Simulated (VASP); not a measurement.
OSZICAR of a VASP run on Ag (fcc):

OSZICAR:
```
       N       E                     dE             d eps       ncg     rms          rms(c)
DAV:   1     0.350545169951E+02    0.35055E+02   -0.49149E+03  8529   0.881E+02
DAV:   2    -0.183526610579E+01   -0.36890E+02   -0.34842E+02  7880   0.178E+02
DAV:   3    -0.210233398963E+01   -0.26707E+00   -0.26700E+00  8914   0.184E+01
DAV:   4    -0.210285519785E+01   -0.52121E-03   -0.52120E-03  8411   0.758E-01
DAV:   5    -0.210285896153E+01   -0.37637E-05   -0.37637E-05  8533   0.587E-02    0.494E+00
DAV:   6    -0.191931930520E+01    0.18354E+00   -0.81721E-01  7878   0.102E+01    0.322E+00
DAV:   7    -0.190691439760E+01    0.12405E-01   -0.25649E-02  8363   0.172E+00    0.177E+00
DAV:   8    -0.190369379504E+01    0.32206E-02   -0.10860E-03  7980   0.378E-01    0.119E-01
DAV:   9    -0.190367938875E+01    0.14406E-04   -0.45318E-05  8427   0.765E-02    0.381E-02
DAV:  10    -0.190368680834E+01   -0.74196E-05   -0.57630E-06  8297   0.276E-02    0.134E-02
DAV:  11    -0.190368593543E+01    0.87291E-06   -0.77657E-07  4107   0.965E-03
   1 F= -.19036859E+01 E0= -.19035326E+01  d E =-.306716E-03
```

Task: Which electronic solver shows in the log?

Result: It is blocked Davidson (ALGO = Normal, or the opening steps of other solvers). The INCAR had ALGO = Normal.

Task: Can the final energy be trusted as converged?

Result: The run converged. It stopped with EDIFF = 1E-6, NELM = 100 (PBE GGA, plane waves, VASP's PBE PAW potentials (set 64)). The cell is charged, with a uniform compensating background.

The crystal is fcc Ag with its lattice strained to face-centred orthorhombic (Fmmm), one atom per primitive cell. The cell was not relaxed at this level. The run is one of a series of settings (ISMEAR = 0, NELECT = 11.1, SIGMA = 0.05 against the base run), some of them coarse on purpose.
